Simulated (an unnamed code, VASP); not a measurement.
# SnO in two plane-wave programs, part 2 of 2

One calculation is typed for both programs; each brings its own data sets and cutoff. How far apart do they land? The cell is generated by rule, not measured, and may not be a known phase. The cell is taken from a series of runs on this material, whose earlier steps may have relaxed or scaled it; both programs get it as it stands.

VASP 6.6.1 and the unnamed code.

So far: Set-up; the unnamed code: zone-centre phonons, PBEsol.

## Step 3: VASP: zone-centre phonons, PBEsol

Level of this step: PBEsol; plane waves and PAW (Sn_d, O); invented cell (VASP).

The same cell, functional and mesh now go to VASP, with its own data sets and cutoff.

Lines of VASP's logs that name or quote its potential files are left out.

Input file INCAR:

```
SYSTEM = SnO
PREC = Accurate
ENCUT = 600
EDIFF = 1E-08
NELM = 120
ISMEAR = 0
SIGMA = 0.01
LREAL = .FALSE.
ALGO = Normal
GGA = PS
NBANDS = 16
LORBIT = 11
LWAVE = .FALSE.
LCHARG = .FALSE.
ISIF = 2
IBRION = 8
LEPSILON = .TRUE.
LASPH = .TRUE.
GGA_COMPAT = .FALSE.
EFERMI = MIDGAP
```

Input file POSCAR:

```
SnO
1.0
    3.1885280598      0.0000000000      0.0000000000
    0.0000000000      2.2717532144      2.4594723563
    0.0000000000     -2.2717532144      2.4594723563
Sn O
1 1
Direct
    0.0000000000      0.0513929484      0.0513929484
    0.5000000000      0.3294452843      0.3294452843
```

Input file KPOINTS:

```
Automatic mesh
0
Gamma
8 8 8
0 0 0
```

The projector-augmented-wave data sets are Sn_d and O (PBE family, release 64).

Launch:

```bash
> export OMP_NUM_THREADS=3
> mpirun -np 1 vasp_std
```

Numbers of over 12 decimals in the logs are rounded to 6 here.

The program printed:

```text
[banner, memory and clock lines left out]
running    1 mpi-ranks, on    1 nodes
 distrk:  each k-point on    1 cores,    1 groups
 distr:  one band on    1 cores,    1 groups
 Offloading initialized ...    1 GPUs detected
 POSCAR found type information on POSCAR SnO
 POSCAR found :  2 types and       2 ions
|                                                                             |
|               ----> ADVICE to this user running VASP <----                  |
|                                                                             |
|     You enforced a specific xc type in the INCAR file but a different       |
|     [... a line on the potential file left out ...]
|     I HOPE YOU KNOW WHAT YOU ARE DOING!                                     |
|                                                                             |

 LDA part: xc-table for (Slater+PW92), standard interpolation
 POSCAR, INCAR and KPOINTS ok, starting setup
 FFT: planning ... GRIDC
 FFT: planning ... GRID_SOFT
 FFT: planning ... GRID
 WAVECAR not read
 entering main loop
       N       E                     dE             d eps       ncg     rms          rms(c)
DAV:   1     0.149815647236E+03    0.14982E+03   -0.10754E+04  3392   0.205E+03
DAV:   2     0.486353137259E+00   -0.14933E+03   -0.14292E+03  3800   0.424E+02
DAV:   3    -0.127530646336E+02   -0.13239E+02   -0.13194E+02  3856   0.110E+02
DAV:   4    -0.130340868303E+02   -0.28102E+00   -0.28096E+00  4032   0.174E+01
DAV:   5    -0.130420209786E+02   -0.79341E-02   -0.79341E-02  4344   0.277E+00    0.786E+00
DAV:   6    -0.114368734595E+02    0.16051E+01   -0.99931E+00  4248   0.435E+01    0.432E+00
DAV:   7    -0.112870564765E+02    0.14982E+00   -0.11500E+00  3768   0.821E+00    0.161E+00
DAV:   8    -0.112620950516E+02    0.24961E-01   -0.16043E-01  3712   0.387E+00    0.365E-01
DAV:   9    -0.112607669413E+02    0.13281E-02   -0.12409E-02  5040   0.101E+00    0.150E-01
DAV:  10    -0.112609753773E+02   -0.20844E-03   -0.15644E-03  4184   0.529E-01    0.449E-02
DAV:  11    -0.112609088933E+02    0.66484E-04   -0.25993E-04  5048   0.227E-01    0.164E-02
DAV:  12    -0.112609099833E+02   -0.10900E-05   -0.24723E-05  3720   0.434E-02    0.903E-03
DAV:  13    -0.112609092614E+02    0.72198E-06   -0.30421E-06  4504   0.208E-02    0.294E-03
DAV:  14    -0.112609091575E+02    0.10389E-06   -0.48146E-07  5096   0.906E-03    0.361E-04
DAV:  15    -0.112609091206E+02    0.36841E-07   -0.49327E-08  3776   0.175E-03    0.389E-04
DAV:  16    -0.112609091250E+02   -0.43718E-08   -0.22328E-09  1816   0.472E-04
 LRF_COMMUTATOR internal error: the vector H(1)-e(1) S(1) |phi(0)> is not orthogonal to |phi(0)>
   (1.0561559061015788E-004,-1.0172418463127997E-014)
 LRF_COMMUTATOR internal error: the vector H(1)-e(1) S(1) |phi(0)> is not orthogonal to |phi(0)>
   (-1.4713307960448341E-004,6.8278716014447127E-015)
 LRF_COMMUTATOR internal error: the vector H(1)-e(1) S(1) |phi(0)> is not orthogonal to |phi(0)>
   (1.1637494455733755E-004,2.0171364578658313E-014)
 LRF_COMMUTATOR internal error: the vector H(1)-e(1) S(1) |phi(0)> is not orthogonal to |phi(0)>
   (1.0477896169194811E-004,-2.4317353686242882E-014)
 LRF_COMMUTATOR internal error: the vector H(1)-e(1) S(1) |phi(0)> is not orthogonal to |phi(0)>
   (-1.2147090107761382E-004,2.4130003550837387E-014)
 LRF_COMMUTATOR internal error: the vector H(1)-e(1) S(1) |phi(0)> is not orthogonal to |phi(0)>
   (-1.1566609609858780E-004,1.4883927423881005E-015)
 LRF_COMMUTATOR internal error: the vector H(1)-e(1) S(1) |phi(0)> is not orthogonal to |phi(0)>
   (1.1599232138259641E-004,1.6601303665098044E-014)
 LRF_COMMUTATOR internal error: the vector H(1)-e(1) S(1) |phi(0)> is not orthogonal to |phi(0)>
   (-1.5191764897437565E-004,-3.7192471324942744E-015)
 LRF_COMMUTATOR internal error: the vector H(1)-e(1) S(1) |phi(0)> is not orthogonal to |phi(0)>
   (-1.2963811270616521E-004,2.9261315592776782E-014)
 LRF_COMMUTATOR internal error: the vector H(1)-e(1) S(1) |phi(0)> is not orthogonal to |phi(0)>
   (-1.0132652185812496E-004,4.5428938388880624E-014)
 LRF_COMMUTATOR internal error: the vector H(1)-e(1) S(1) |phi(0)> is not orthogonal to |phi(0)>
   (-1.0322940816620552E-004,4.8544501751734970E-014)
 LRF_COMMUTATOR internal error: the vector H(1)-e(1) S(1) |phi(0)> is not orthogonal to |phi(0)>
   (1.0561559061015788E-004,-1.0172418463127997E-014)
 LRF_COMMUTATOR internal error: the vector H(1)-e(1) S(1) |phi(0)> is not orthogonal to |phi(0)>
   (-1.4713307960448341E-004,6.8278716014447127E-015)
 LRF_COMMUTATOR internal error: the vector H(1)-e(1) S(1) |phi(0)> is not orthogonal to |phi(0)>
   (1.1637494455733755E-004,2.0171364578658313E-014)
 LRF_COMMUTATOR internal error: the vector H(1)-e(1) S(1) |phi(0)> is not orthogonal to |phi(0)>
   (1.0477896169194811E-004,-2.4317353686242882E-014)
[...]
RMM:   9    -0.833534660979E+00   -0.12059E-03    0.69408E-06  6590   0.124E-02    0.935E-04
RMM:  10    -0.833530831154E+00    0.38298E-05   -0.66749E-06  6704   0.523E-03    0.391E-04
RMM:  11    -0.833533201298E+00   -0.23701E-05    0.11564E-06  6886   0.192E-03    0.137E-04
RMM:  12    -0.833534006177E+00   -0.80488E-06    0.12165E-06  6774   0.682E-04    0.487E-05
RMM:  13    -0.833534938498E+00   -0.93232E-06   -0.18516E-08  6522   0.254E-04    0.146E-05
[...]
RMM:  13    -0.212757263506E+00   -0.98243E-08    0.45989E-09  9776   0.197E-05    0.424E-07
 first order change of Fermi-energy   0.27327E-04
 force on displaced ion       1 direction 2 :   0.000  -0.461  -0.003
 Born effective charge ion    1 direction 2 :   0.000   2.328   0.001
 Linear response progress:
  Degree of freedom:   3/  6
       N       E                     dE             d eps       ncg     rms          rms(c)
RMM:   1    -0.207947379861E+00   -0.20795E+00    0.97939E-01  4153   0.140E+01
RMM:   2    -0.214051761293E+00   -0.61044E-02   -0.15939E-02  6000   0.115E+00    0.121E-01
RMM:   3    -0.213596937246E+00    0.45482E-03   -0.14414E-03  6011   0.316E-01    0.598E-02
RMM:   4    -0.213325713522E+00    0.27122E-03   -0.12334E-04  6166   0.105E-01    0.378E-02
RMM:   5    -0.213028122834E+00    0.29759E-03   -0.43088E-05  5916   0.606E-02    0.890E-03
RMM:   6    -0.213021868613E+00    0.62542E-05   -0.37313E-06  6251   0.198E-02    0.278E-03
RMM:   7    -0.213030997516E+00   -0.91289E-05   -0.39442E-07  6305   0.624E-03    0.843E-04
RMM:   8    -0.213032423223E+00   -0.14257E-05   -0.12693E-08  6495   0.235E-03    0.481E-04
RMM:   9    -0.213033750932E+00   -0.13277E-05    0.29299E-09  6455   0.859E-04    0.609E-05
RMM:  10    -0.213033827699E+00   -0.76767E-07    0.64054E-08  6877   0.351E-04    0.524E-05
RMM:  11    -0.213033962362E+00   -0.13466E-06   -0.28968E-08  6853   0.151E-04    0.123E-05
RMM:  12    -0.213034060256E+00   -0.97893E-07   -0.45775E-08  6768   0.802E-05    0.319E-06
RMM:  13    -0.213034072859E+00   -0.12603E-07   -0.32627E-08  7194   0.479E-05    0.207E-06
RMM:  14    -0.213034082367E+00   -0.95088E-08   -0.20373E-08  5676   0.325E-05    0.370E-07
 first order change of Fermi-energy  -0.24332E+00
 force on displaced ion       1 direction 3 :   0.000   0.000  -7.411
 Born effective charge ion    1 direction 3 :   0.000   0.000   2.866
 Linear response progress:
  Degree of freedom:   4/  6
       N       E                     dE             d eps       ncg     rms          rms(c)
RMM:   1    -0.369822160108E+00   -0.36982E+00    0.36532E-01  9803   0.396E+00
RMM:   2    -0.358474310404E+00    0.11348E-01   -0.26352E-03  7837   0.112E+00    0.140E-01
RMM:   3    -0.360578760221E+00   -0.21044E-02   -0.13503E-03  8653   0.280E-01    0.748E-02
RMM:   4    -0.361935510172E+00   -0.13567E-02   -0.35414E-04  8587   0.137E-01    0.161E-02
RMM:   5    -0.361985748518E+00   -0.50238E-04   -0.13804E-05  8930   0.297E-02    0.552E-03
RMM:   6    -0.361906048685E+00    0.79700E-04   -0.30103E-06  8989   0.108E-02    0.141E-03
RMM:   7    -0.361915273457E+00   -0.92248E-05    0.35423E-08  9111   0.278E-03    0.687E-04
RMM:   8    -0.361910647039E+00    0.46264E-05    0.10536E-08  9060   0.102E-03    0.162E-04
RMM:   9    -0.361907475435E+00    0.31716E-05   -0.88204E-09  9064   0.388E-04    0.633E-05
RMM:  10    -0.361908110852E+00   -0.63542E-06   -0.82668E-09  9283   0.133E-04    0.102E-05
RMM:  11    -0.361908054237E+00    0.56615E-07    0.39938E-09  9903   0.451E-05    0.589E-06
RMM:  12    -0.361908069657E+00   -0.15420E-07   -0.19011E-08  9232   0.182E-05    0.102E-06
RMM:  13    -0.361908053208E+00    0.16449E-07    0.51177E-09  8079   0.983E-06    0.206E-07
RMM:  14    -0.361908054996E+00   -0.17879E-08   -0.17583E-09  5317   0.723E-06    0.635E-08
 first order change of Fermi-energy   0.63965E-03
 force on displaced ion       2 direction 1 :  -5.243   0.000  -0.002
 Born effective charge ion    2 direction 1 :  -4.301   0.000  -0.003
 Linear response progress:
  Degree of freedom:   5/  6
       N       E                     dE             d eps       ncg     rms          rms(c)
RMM:   1    -0.369136286357E+00   -0.36914E+00    0.28027E-01 10884   0.341E+00
RMM:   2    -0.362726667774E+00    0.64096E-02   -0.47494E-03  9161   0.600E-01    0.882E-02
RMM:   3    -0.363722803995E+00   -0.99614E-03   -0.38904E-04  9985   0.158E-01    0.497E-02
RMM:   4    -0.364881182785E+00   -0.11584E-02   -0.18732E-04  9822   0.924E-02    0.125E-02
RMM:   5    -0.364948131213E+00   -0.66948E-04   -0.88092E-06 10223   0.220E-02    0.273E-03
RMM:   6    -0.364876577175E+00    0.71554E-04   -0.10913E-06 10070   0.714E-03    0.105E-03
RMM:   7    -0.364888513072E+00   -0.11936E-04   -0.84794E-08 10241   0.208E-03    0.160E-04
RMM:   8    -0.364890392634E+00   -0.18796E-05   -0.83431E-09 10566   0.558E-04    0.911E-05
RMM:   9    -0.364889838435E+00    0.55420E-06   -0.16072E-09 10390   0.169E-04    0.374E-05
RMM:  10    -0.364890102162E+00   -0.26373E-06   -0.11597E-08 10566   0.692E-05    0.847E-06
RMM:  11    -0.364889974445E+00    0.12772E-06    0.10009E-08 10704   0.245E-05    0.158E-06
RMM:  12    -0.364889975135E+00   -0.69009E-09   -0.54589E-09 10443   0.111E-05    0.626E-07
 first order change of Fermi-energy  -0.13493E-03
 force on displaced ion       2 direction 2 :   0.000  -0.440   0.000
 Born effective charge ion    2 direction 2 :   0.000  -2.333   0.001
 Linear response progress:
  Degree of freedom:   6/  6
       N       E                     dE             d eps       ncg     rms          rms(c)
RMM:   1    -0.367764752600E+00   -0.36776E+00    0.36906E-01  6647   0.422E+00
RMM:   2    -0.361400695999E+00    0.63641E-02   -0.84614E-03  5884   0.754E-01    0.156E-01
RMM:   3    -0.362284526436E+00   -0.88383E-03   -0.89986E-04  5947   0.218E-01    0.762E-02
RMM:   4    -0.362833274221E+00   -0.54875E-03   -0.12585E-04  5999   0.822E-02    0.459E-02
RMM:   5    -0.363494369023E+00   -0.66109E-03   -0.80867E-05  6327   0.600E-02    0.101E-02
RMM:   6    -0.363474528231E+00    0.19841E-04   -0.21359E-06  5769   0.170E-02    0.179E-03
RMM:   7    -0.363463653429E+00    0.10875E-04   -0.34303E-07  6380   0.458E-03    0.878E-04
RMM:   8    -0.363462890510E+00    0.76292E-06   -0.46053E-08  5865   0.163E-03    0.137E-04
RMM:   9    -0.363463829764E+00   -0.93925E-06    0.22889E-09  6421   0.520E-04    0.750E-05
RMM:  10    -0.363463752773E+00    0.76992E-07    0.69053E-09  6285   0.153E-04    0.245E-05
RMM:  11    -0.363463725950E+00    0.26822E-07   -0.26562E-10  6644   0.541E-05    0.523E-06
RMM:  12    -0.363463688428E+00    0.37523E-07    0.28045E-10  6647   0.222E-05    0.888E-07
RMM:  13    -0.363463694663E+00   -0.62357E-08    0.19583E-09  6656   0.975E-06    0.317E-07
 first order change of Fermi-energy   0.24364E+00
 force on displaced ion       2 direction 3 :   0.000   0.000  -7.396
 Born effective charge ion    2 direction 3 :   0.000   0.000  -2.869
 Born effective charges drift removed
 Linear response finished
```

Parts of OUTCAR (step 3):

```text
ion  position               nearest neighbor table
   1  0.000  0.051  0.051-   2 2.10   2 2.10
   2  0.500  0.329  0.329-   1 2.10   1 2.10

  LATTYP: Found a base centered orthorhombic cell.
 ALAT       =     4.5435064288
 B/A-ratio  =     1.0826318373
 C/A-ratio  =     0.7017769447

 Subroutine GETGRP returns: Found  4 space group operations
 (whereof  4 operations were pure point group operations)

The static configuration has the point symmetry C_2v.

 Found    105 irreducible k-points:

   k-points           NKPTS =    105   k-points in BZ     NKDIM =    105   number of bands    NBANDS=     16

   dimension x,y,z NGX =    28 NGY =   28 NGZ =   28
   dimension x,y,z NGXF=    56 NGYF=   56 NGZF=   56

   ENCUT  =  600.0 eV  44.10 Ry    6.64 a.u.   6.37  6.69  6.69*2*pi/ulx,y,z

   NELECT =      20.0000    total number of electrons

 k-points in reciprocal lattice and weights: Automatic mesh
   0.00000000  0.00000000  0.00000000       0.002
   0.12500000  0.00000000  0.00000000       0.004
   0.25000000  0.00000000  0.00000000       0.004
   0.37500000  0.00000000  0.00000000       0.004
   0.50000000  0.00000000  0.00000000       0.002
   0.00000000  0.12500000  0.00000000       0.008
   0.12500000  0.12500000  0.00000000       0.016
   0.25000000  0.12500000  0.00000000       0.016
   0.37500000  0.12500000  0.00000000       0.016
[...]
0.37500000  0.50000000  0.50000000       0.004
   0.50000000  0.50000000  0.50000000       0.002

 average (electrostatic) potential at core
       1-100.3116       2 -68.9159

  Total        0.0818585     -0.0469630      0.0493530      0.0000000      0.0000000      0.0000000
  in kB        3.6808766     -2.1117507      2.2192245      0.0000000      0.0000000      0.0000000
  external PRESSURE =       1.2627835 kB  Pullay stress =       0.0000000 kB

  energy-cutoff  :      600.00
  volume of cell :       35.63
      direct lattice vectors                 reciprocal lattice vectors
     3.188528060  0.000000000  0.000000000     0.313624337  0.000000000 -0.000000000
     0.000000000  2.271753214  2.459472356    -0.000000000  0.220094329  0.203295637
     0.000000000 -2.271753214  2.459472356     0.000000000 -0.220094329  0.203295637

 POSITION                                       TOTAL-FORCE (eV/Angst)
 -----------------------------------------------------------------------------------
      0.00000      0.00000      0.25280         0.000000      0.000000     -0.065560
      1.59426      0.00000      1.62052         0.000000      0.000000      0.065560
 -----------------------------------------------------------------------------------
    total drift:                                0.000000     -0.000000      0.000512

 MACROSCOPIC STATIC DIELECTRIC TENSOR (including local field effects in DFT)
 ------------------------------------------------------
          11.502071     0.000000     0.000000
           0.000000    10.079022     0.000000
           0.000000     0.000000     8.988069
 ------------------------------------------------------

 PIEZOELECTRIC TENSOR (including local field effects)  for field in x, y, z        (C/m^2)
          XX          YY          ZZ          XY          YZ          ZX
  --------------------------------------------------------------------------------
  x     0.00000     0.00000     0.00000     0.00000     0.00000    -1.32848
  y     0.00000     0.00000     0.00000     0.00000     0.12311     0.00000
  z    -0.74697     0.40788    -1.40416     0.00000     0.00000     0.00000

 BORN EFFECTIVE CHARGES (including local field effects) (in |e|, cummulative output)
 ---------------------------------------------------------------------------------
 ion    1
    1     4.29199     0.00000     0.00000
    2     0.00000     2.32912     0.00000
    3     0.00000     0.00000     2.86363
 ion    2
    1    -4.29199     0.00000     0.00000
    2     0.00000    -2.32912     0.00000
    3     0.00000     0.00000    -2.86363

 Eigenvectors and eigenvalues of the dynamical matrix
 ----------------------------------------------------

   1 f  =   11.324274 THz    71.152511 2PiTHz  377.737116 cm-1    46.833412 meV
             X         Y         Z           dx          dy          dz
      0.000000  0.000000  0.252799     0.000000    0.000000   -0.344936
      1.594264  0.000000  1.620523     0.000000    0.000000    0.938626

   2 f  =    9.536502 THz    59.919611 2PiTHz  318.103473 cm-1    39.439786 meV
             X         Y         Z           dx          dy          dz
      0.000000  0.000000  0.252799    -0.345454   -0.000000    0.000000
      1.594264  0.000000  1.620523     0.938436    0.000000    0.000000

   3 f  =    2.770853 THz    17.409783 2PiTHz   92.425707 cm-1    11.459322 meV
             X         Y         Z           dx          dy          dz
      0.000000  0.000000  0.252799    -0.000000    0.351753    0.000000
      1.594264  0.000000  1.620523    -0.000000   -0.936093    0.000000

   4 f/i=    0.003629 THz     0.022799 2PiTHz    0.121034 cm-1     0.015006 meV
             X         Y         Z           dx          dy          dz
      0.000000  0.000000  0.252799     0.000000    0.000000    0.938626
      1.594264  0.000000  1.620523     0.000000    0.000000    0.344936

   5 f/i=    0.008313 THz     0.052231 2PiTHz    0.277286 cm-1     0.034379 meV
             X         Y         Z           dx          dy          dz
      0.000000  0.000000  0.252799    -0.938436    0.000000   -0.000000
      1.594264  0.000000  1.620523    -0.345454    0.000000   -0.000000

   6 f/i=    0.021038 THz     0.132188 2PiTHz    0.701767 cm-1     0.087008 meV
             X         Y         Z           dx          dy          dz
      0.000000  0.000000  0.252799     0.000000    0.936093    0.000000
      1.594264  0.000000  1.620523     0.000000    0.351753    0.000000

 MACROSCOPIC STATIC DIELECTRIC TENSOR IONIC CONTRIBUTION
 ------------------------------------------------------
          17.794380    -0.000000     0.000000
          -0.000000    61.094327     0.000000
           0.000000     0.000000     5.624989
 ------------------------------------------------------

 ELASTIC MODULI CONTR FROM IONIC RELAXATION (kBar)
 Direction    XX          YY          ZZ          XY          YZ          ZX
 --------------------------------------------------------------------------------
 XX       -1027.9747   -287.9893   -841.4253      0.0000      0.0000      0.0000
 YY        -287.9893    -80.6808   -235.7272      0.0000      0.0000      0.0000
 ZZ        -841.4253   -235.7272   -688.7296      0.0000      0.0000      0.0000
 XY           0.0000      0.0000      0.0000      0.0000      0.0000      0.0000
 YZ           0.0000      0.0000      0.0000      0.0000    -33.1959     -0.0000
 ZX           0.0000      0.0000      0.0000      0.0000     -0.0000   -816.2820
 --------------------------------------------------------------------------------

 PIEZOELECTRIC TENSOR IONIC CONTR  for field in x, y, z        (C/m^2)
          XX          YY          ZZ          XY          YZ          ZX
  --------------------------------------------------------------------------------
  x     0.00000     0.00000     0.00000     0.00000     0.00000     3.58619
  y     0.00000     0.00000     0.00000     0.00000    -1.34003    -0.00000
  z     2.26269     0.63390     1.85207     0.00000     0.00000     0.00000
```

The gap is read on the k-mesh alone, so it is an upper bound where the band edges lie off the mesh. Energies printed during the response cycles are not total energies of the cell. The dielectric response converges more slowly with the mesh than energies do, so tensor and charges may still move on a finer one. The PAW data sets were made with PBE, which is usual practice but a small mismatch for other functionals.

## Step 4: Side by side

Known differences besides the PAW data sets themselves: fixed occupations in the unnamed code, narrow Gaussian smearing in VASP; VASP's response is taken on the typed mesh, the unnamed code refines its own for the field response alone; the cutoff is 420 eV in the unnamed code and 600 eV in VASP; the unnamed code makes its cores anew for this functional, VASP keeps those of its PBE data sets. Total energies have different zeros and are not compared.

Both answers:

| quantity | unnamed code | VASP | difference |
| --- | --- | --- | --- |
| ε∞ xx | 11.08 | 11.50 | -3.70 % |
| ε∞ yy | 9.95 | 10.08 | -1.24 % |
| ε∞ zz | 8.86 | 8.99 | -1.48 % |
| Born charge of Sn1 (mean of the diagonal) (e) | 3.17 | 3.16 | +0.01 |
| Born charge of O2 (mean of the diagonal) (e) | -3.17 | -3.16 | -0.01 |
| mode 4 (cm⁻¹) | 98.7 | 92.4 | +6.75 % |
| mode 5 (cm⁻¹) | 313.6 | 318.1 | -1.43 % |
| mode 6 (cm⁻¹) | 375.8 | 377.7 | -0.52 % |

## Step 5: Outcome

```
difference in mode 4 (zone-centre phonons, PBEsol) : 6.7 %
```

What this shows: The difference in mode 4 is 6.7 % (zone-centre phonons, PBEsol), beyond the 3 % picked in this series as the mark of a large difference. Differences of this kind measure data sets and numerical settings, not the functional's error against experiment.

[Lines on the potential files, build, host, timing and source positions are cut from VASP's logs without a mark.]

[Logs are printed without paths, hosts, clocks, repeated set-up lines and the standing remarks that a program may print on its own settings, such as how far it seeks lower states.]

[Hosts, paths, dates, database ids (printed as entryN), source tags and the programs' standing remarks are cut or masked in the printed files.]
